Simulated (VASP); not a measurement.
# Si (P1) in VASP: notebook, part 3 of 3

VASP 6.6.1. Earlier steps stand in the parts before.

**6. Single point, PBEsol**

INCAR reads:

```
  PREC = Accurate
  ENCUT = 520
  EDIFF = 1E-7
  ISMEAR = -1
  SIGMA = 0.17
  LREAL = Auto
  LASPH = T
  NELM = 60
  ALGO = Normal
  ISIF = 2
  LWAVE = F
  LCHARG = F
  GGA = PS
  NBANDS = 46
```

KPOINTS reads:

```
Automatic mesh
0
Gamma
  2 2 2
```

POSCAR reads:

```
Si
1.0
    0.0000000000      5.4300000000      5.4300000000
    5.4300000000      0.0000000000      5.4300000000
    5.4300000000      5.4300000000      0.0000000000
Si
16
Direct
    0.0735359116     -0.0720073665      0.0075506446
    0.0886740331      0.0765193370      0.2181767956
   -0.0204696133     -0.0660681400      0.5863075506
    0.2217771639      0.0253683241      0.6300092081
   -0.0313535912      0.4568600368      0.1045764273
    0.1980478821      0.5722283610      0.1391712707
    0.0636832413      0.3903499079      0.5030570902
    0.0916666667      0.5542265193      0.6950000000
    0.4239686924     -0.0829742173      0.0237476980
    0.6945672192      0.0760589319      0.0838305709
    0.6005616943     -0.0312246777      0.4509116022
    0.6480386740      0.0873388582      0.7810405157
    0.5653683241      0.4488305709      0.0263996317
    0.5820994475      0.6052486188      0.2367219153
    0.4577992634      0.4720349908      0.5973572744
    0.6958931860      0.5773112339      0.6291896869
```

Potentials or basis: VASP PAW PBE potentials, release 64 (Si).

Launch:

```sh
$ cat potpaw_PBE.64/Si/POTCAR > POTCAR
$ mpirun -np 1 vasp_std > vasp.out
```

OUTCAR:

```text
PREC = Accurate
   ENCUT = 520
   EDIFF = 1E-7
   ISMEAR = -1
   LREAL = Auto
   LASPH = T
   NELM = 60
   ISIF = 2
   GGA = PS

 ion  position               nearest neighbor table
   1  0.074  0.928  0.008-   6 2.23   4 2.38  10 2.40   2 2.47   9 2.71
   2  0.089  0.077  0.218-   9 2.28   3 2.31   5 2.39   1 2.47
   3  0.980  0.934  0.586-  12 2.25   2 2.31   8 2.39   4 2.50
   4  0.222  0.025  0.630-   7 2.31   1 2.38  11 2.42   3 2.50
   5  0.969  0.457  0.105-   2 2.39  14 2.43   6 2.49   8 2.59
   6  0.198  0.572  0.139-   1 2.23  13 2.30   7 2.34   5 2.49
   7  0.064  0.390  0.503-   4 2.31   6 2.34  16 2.36   8 2.50
   8  0.092  0.554  0.695-  15 2.34   3 2.39   7 2.50   5 2.59
   9  0.424  0.917  0.024-  12 2.18  14 2.25   2 2.28   1 2.71
  10  0.695  0.076  0.084-  11 2.32  13 2.39   1 2.40  12 2.48
  11  0.601  0.969  0.451-  10 2.32   4 2.42  16 2.48
  12  0.648  0.087  0.781-   9 2.18   3 2.25  10 2.48  15 2.54
  13  0.565  0.449  0.026-   6 2.30  10 2.39  16 2.49  14 2.52
  14  0.582  0.605  0.237-   9 2.25  15 2.26   5 2.43  13 2.52
  15  0.458  0.472  0.597-  14 2.26   8 2.34  16 2.49  12 2.54
  16  0.696  0.577  0.629-   7 2.36  11 2.48  15 2.49  13 2.49

  LATTYP: Found a face centered cubic cell.
 ALAT       =    10.8600000000

  Lattice vectors:

 A1 = (   0.0000000000,   5.4300000000,   5.4300000000)
 A2 = (   5.4300000000,   0.0000000000,   5.4300000000)
 A3 = (   5.4300000000,   5.4300000000,   0.0000000000)

Analysis of symmetry for initial positions (statically):
=====================================================================
 Subroutine PRICEL returns:
 Original cell was already a primitive cell.

 Routine SETGRP: Setting up the symmetry group for a
 face centered cubic supercell.

 Subroutine GETGRP returns: Found  1 space group operations
 (whereof  1 operations were pure point group operations)
 out of a pool of 48 trial point group operations.

The static configuration has the point symmetry C_1 .

Analysis of symmetry for dynamics (positions and initial velocities):
=====================================================================
 Subroutine PRICEL returns:
 Original cell was already a primitive cell.

 Routine SETGRP: Setting up the symmetry group for a
 face centered cubic supercell.

 Subroutine GETGRP returns: Found  1 space group operations
 (whereof  1 operations were pure point group operations)
 out of a pool of 48 trial point group operations.

The dynamic configuration has the point symmetry C_1 .

 Subroutine INISYM returns: Found  1 space group operations
 (whereof  1 operations are pure point group operations),
 and found     1 'primitive' translations

----------------------------------------------------------------------------------------

                                     Primitive cell

  volume of cell :     320.2060

  direct lattice vectors                    reciprocal lattice vectors
     0.000000000  5.430000000  5.430000000    -0.092081031  0.092081031  0.092081031
     5.430000000  0.000000000  5.430000000     0.092081031 -0.092081031  0.092081031
     5.430000000  5.430000000  0.000000000     0.092081031  0.092081031 -0.092081031

[... 69 lines left out ...]
  0.500000  0.000000  0.000000      1.000000
  0.000000  0.500000  0.000000      1.000000
  0.000000  0.000000  0.500000      1.000000
  0.500000  0.500000  0.500000      1.000000
  0.500000  0.500000  0.000000      1.000000
  0.000000  0.500000  0.500000      1.000000
  0.500000  0.000000  0.500000      1.000000
   k-points           NKPTS =      8   k-points in BZ     NKDIM =      8   number of bands    NBANDS=     46
   number of dos      NEDOS =    301   number of ions     NIONS =     16
   total plane-waves  NPLWV = 216000
   dimension x,y,z NGX =    60 NGY =   60 NGZ =   60
   dimension x,y,z NGXF=   120 NGYF=  120 NGZF=  120
   ions per type =              16
   NGX,Y,Z   is equivalent  to a cutoff of  12.99, 12.99, 12.99 a.u.
   NGXF,Y,Z  is equivalent  to a cutoff of  25.98, 25.98, 25.98 a.u.
 SYSTEM =  unknown system
   PREC   = accura    normal or accurate (medium, high low for compatibility)
   ISTART =      0    job   : 0-new  1-cont  2-samecut
   ICHARG =      2    charge: 1-file 2-atom 10-const
   ISPIN  =      1    spin polarized calculation?
   LNONCOLLINEAR =      F non collinear calculations
   LSORBIT =      F    spin-orbit coupling
   LASPH  =      T    aspherical Exc in radial PAW
   ENCUT  =  520.0 eV  38.22 Ry    6.18 a.u.  14.28 14.28 14.28*2*pi/ulx,y,z
   NELM   =     60;   NELMIN=  2; NELMDL= -5     # of ELM steps
   EDIFF  = 0.1E-06   stopping-criterion for ELM
   LREAL  =      T    real-space projection
   EDIFFG = 0.1E-05   stopping-criterion for IOM
   NSW    =      0    number of steps for IOM
   IBRION =     -1    ionic relax: 0-MD 1-quasi-New 2-CG
   NFREE  =      0    steps in history (QN), initial steepest desc. (CG)
   ISIF   =      2    stress and relaxation
   ISYM   =      2    0-nonsym 1-usesym 2-fastsym
   POTIM  = 0.5000    time-step for ionic-motion
   TEBEG  =    0.0;   TEEND  =   0.0 temperature during run
   PSTRESS=    0.0 pullay stress
   NELECT =      64.0000    total number of electrons
   NUPDOWN=      -1.0000    fix difference up-down
   EMIN   =  10.00;   EMAX   =-10.00  energy-range for DOS
   EFERMI =   0.00;   METHOD = LEGACY
   ISMEAR =    -1;   SIGMA  =   0.17  broadening in eV -4-tet -1-fermi 0-gaus
   EFERMI_NEDOS =   21; number of points for ismear=-14 and -15
   IALGO  =     38    algorithm
   IMIX   =      4    mixing-type and parameters
     AMIX     =   0.40;   BMIX     =  1.00
     AMIX_MAG =   1.60;   BMIX_MAG =  1.00
  volume/ion in A,a.u.               =      20.01       135.05
  Fermi-wavevector in a.u.,A,eV,Ry     =   0.957176  1.808800 12.465458  0.916185
  Thomas-Fermi vector in A             =   2.086170
   LORBIT       =      0    0 simple, 1 ext, 2 COOP (PROOUT), +10 PAW based schemes
   GGA     = PS    functional components
   LHFCALC =     F    Hartree Fock is set to
   AEXX    =    0.0000 exact exchange contribution
   IVDW    =     0    specifies the selected vdW correction
   LEPSILON=     F    determine dielectric tensor
   LRPA    =     F    only Hartree local field effects (RPA)
 non-spin polarized calculation
  energy-cutoff  :      520.00
  volume of cell :      320.21
 maximum number of plane-waves:      8646
 NGX is ok and might be reduce to    60
   NGX = 29   NGY = 29   NGZ = 29

 number of electron      64.0000000 magnetization

 Free energy of the ion-electron system (eV)
  ---------------------------------------------------
  ext. energy  EPLUGINS =         0.00000000
  ---------------------------------------------------
  free energy    TOTEN  =       -86.27813525 eV

  energy without entropy =      -85.82567758  energy(sigma->0) =      -86.05190642

 E-fermi :   5.9074     XC(G=0):  -9.6294

 val. band max:        5.8588228276   @ k =   0.0000   0.0000   0.0000
 cond. band min:       5.9584858277   @ k =   0.0000   0.5000   0.5000
 fundamental gap:      0.0996630001
 Fermi energy:         5.9073833783

 k-point     1 :       0.0000    0.0000    0.0000
  band No.  band energies     occupation
      1      -6.2785      2.00000
      2      -4.0719      2.00000
      3      -3.9075      2.00000
      4      -3.7974      2.00000
      5      -3.5537      2.00000
      6      -2.5518      2.00000
[... 365 lines left out ...]
     43       9.6669      0.00000
     44       9.8684      0.00000
 [bands above 44 left out]

------------------------ aborting loop because EDIFF is reached ----------------------------------------

  FORCE on cell =-STRESS in cart. coord.  units (eV):
  Direction    XX          YY          ZZ          XY          YZ          ZX
  --------------------------------------------------------------------------------------
  -------------------------------------------------------------------------------------
  Total       -4.5301519     -3.8868912     -0.1396478     -3.8553431     -3.3533254     -1.5847620
  in kB      -22.6669905    -19.4483821     -0.6987393    -19.2905287    -16.7786416     -7.9294878
  external PRESSURE =     -14.2713706 kB  Pullay stress =       0.0000000 kB

 VOLUME and BASIS-vectors are now :
 -----------------------------------------------------------------------------
  energy-cutoff  :      520.00
  volume of cell :      320.21
      direct lattice vectors                 reciprocal lattice vectors
     0.000000000  5.430000000  5.430000000    -0.092081031  0.092081031  0.092081031
     5.430000000  0.000000000  5.430000000     0.092081031 -0.092081031  0.092081031
     5.430000000  5.430000000  0.000000000     0.092081031  0.092081031 -0.092081031

 POSITION                                       TOTAL-FORCE (eV/Angst)
 -----------------------------------------------------------------------------------
      5.08000      0.44030      5.43830         1.032773     -0.583162      0.734930
      1.60020      1.66620      0.89700         0.468462     -0.982286      0.071175
      8.25490      8.50250     10.39010        -1.277865      1.058465      0.523620
      3.55870      4.62520      1.34200        -0.360511     -0.121409     -0.269186
      3.04860      5.82760      7.74050        -0.851236     -0.603496      0.737367
      3.86290      1.83110      4.18260        -0.726533     -0.056730     -1.616797
[... 8 lines left out ...]
      5.80680      5.72950      5.04900         0.045624      1.655961     -0.141552
      6.55130      7.19520      6.91350         0.798089     -0.592948     -0.461358
 -----------------------------------------------------------------------------------
    total drift:                                0.000713      0.001150      0.000424

  FREE ENERGIE OF THE ION-ELECTRON SYSTEM (eV)
  ---------------------------------------------------
  free  energy   TOTEN  =       -86.2781352533 eV

  energy  without entropy=      -85.8256775840  energy(sigma->0) =      -86.05190642
```

Run time: 6.7 min. Hardware: 1 thread of Intel Xeon 8259CL, shared host; peak memory 0.47 GiB.

What came out:

```
Free energy   : -86.2781 eV
Pressure      : -1.4 GPa
Largest force : 2.238 eV/Å
```

Forces on the atoms (eV/Å):
```
Si   1.033 -0.583  0.735
Si   0.468 -0.982  0.071
Si  -1.278  1.058  0.524
Si  -0.361 -0.121 -0.269
Si  -0.851 -0.603  0.737
Si  -0.727 -0.057 -1.617
Si   1.399  0.040  0.485
Si   0.780  0.558 -0.560
Si   0.445 -0.183 -1.190
Si  -0.295 -0.267  0.412
Si   0.043  0.748 -1.203
Si   1.000 -1.277  1.509
Si  -0.339  0.062  0.777
Si  -2.162  0.544  0.192
Si   0.046  1.656 -0.142
Si   0.798 -0.593 -0.461
```

Caveat: the k points lie up to 0.50 Å⁻¹ apart; the PAW data sets were made with another functional, which shifts forces and pressure a little.

**7. Single point, PBEsol**

INCAR reads:

```
PREC = Accurate ; ENCUT = 520
EDIFF = 1E-6 ; ISMEAR = -1
SIGMA = 0.17 ; LREAL = Auto
LASPH = T ; NELM = 60
ALGO = Normal ; ISIF = 2
LWAVE = F ; LCHARG = F
GGA = PS ; NBANDS = 46
```

KPOINTS is that of step 6.

POSCAR reads:

```
Si
1.0
    0.0000000000      5.4300000000      5.4300000000
    5.4300000000      0.0000000000      5.4300000000
    5.4300000000      5.4300000000      0.0000000000
Si
16
Direct
    0.0851749540     -0.0575322284      0.0072928177
    0.0596593002      0.0911694291      0.2154235727
   -0.0160681400     -0.0596593002      0.5840976059
    0.1816022099      0.0918968692      0.6390239411
    0.0178360958      0.4501749540      0.0597329650
    0.1742173112      0.5850092081      0.1473112339
    0.0456537753      0.4667771639      0.5203130755
    0.1333057090      0.5825506446      0.6857366483
    0.4456629834     -0.1039686924      0.0626243094
    0.7045948435      0.0908379374      0.0865285451
    0.5745948435     -0.0182044199      0.4552209945
    0.6362983425      0.1025782689      0.7945672192
    0.5525046041      0.4609392265      0.0112338858
    0.6340699816      0.5653038674      0.1984898711
    0.5031583794      0.4796777164      0.5781307551
    0.6745488029      0.6124309392      0.6520441989
```

Launch:

```sh
$ cat potpaw_PBE.64/Si/POTCAR > POTCAR
$ mpirun -np 1 vasp_std > vasp.out
```

Wall time 6.1 min (1 thread of Intel Xeon 8259CL, shared host); peak memory 0.47 GiB.

It converged, with:

| Property | Result |
| --- | --- |
| Free energy | -87.3371 eV |
| Pressure | 0.3 GPa |
| Largest force | 2.178 eV/Å |
| Band gap on the k mesh | zero (band 32 reaches 6.17 eV, above the bottom of band 33 at 5.84 eV) |

Forces in eV/Å, atoms in the order of the input:
```
Si   0.282 -1.140  0.014
Si  -0.380  1.101  0.569
Si   1.384 -0.107  1.262
Si  -1.258 -0.244  0.144
Si   0.693 -0.436  0.072
Si  -0.844  0.476 -0.681
Si  -0.057  0.268 -0.325
Si  -0.433  0.573 -0.401
Si   1.730 -1.264 -0.391
Si  -0.810 -0.504 -0.072
Si   0.975  0.123 -0.901
Si  -0.186 -0.453  1.179
Si   0.952  0.707 -0.399
Si  -0.909  1.393 -0.494
Si  -0.605  0.712  0.048
Si  -0.534 -1.205  0.376
```

Stress tensor (GPa, compression positive):
```
 0.41 -0.86  1.58
-0.86  0.11 -2.44
 1.58 -2.44  0.44
```

Levels at points of the mesh, in eV from the Fermi level:
```
           k point  band 28  band 29  band 30  band 31  band 32  band 33  band 34  band 35  band 36  band 37
(0.00, 0.00, 0.00)    -1.14    -0.94    -0.85    -0.53    -0.27    -0.21     0.32     0.47     0.62     0.81
(0.50, 0.00, 0.00)    -1.83    -1.48    -1.38    -0.95    -0.09     0.32     0.70     1.00     1.06     1.28
(0.00, 0.50, 0.00)    -1.68    -1.27    -1.05    -0.99     0.12     0.34     0.79     0.97     1.17     1.26
(0.00, 0.00, 0.50)    -1.88    -1.28    -1.04    -0.98    -0.51     0.39     0.85     0.97     1.22     1.48
(0.50, 0.50, 0.50)    -1.91    -1.35    -1.02    -0.74    -0.50     0.32     0.78     0.79     0.90     1.03
(0.50, 0.50, 0.00)    -2.04    -1.59    -1.40    -1.15    -0.29     0.56     0.75     0.82     1.72     1.80
(0.00, 0.50, 0.50)    -2.01    -1.80    -1.44    -1.09    -0.18     0.20     0.81     1.14     1.52     1.75
(0.50, 0.00, 0.50)    -1.79    -1.71    -1.52    -1.05    -0.37     0.51     0.96     1.48     1.60     1.71
```

Caveat: the k points lie up to 0.50 Å⁻¹ apart; the PAW data sets were made with another functional, which shifts forces and pressure a little.
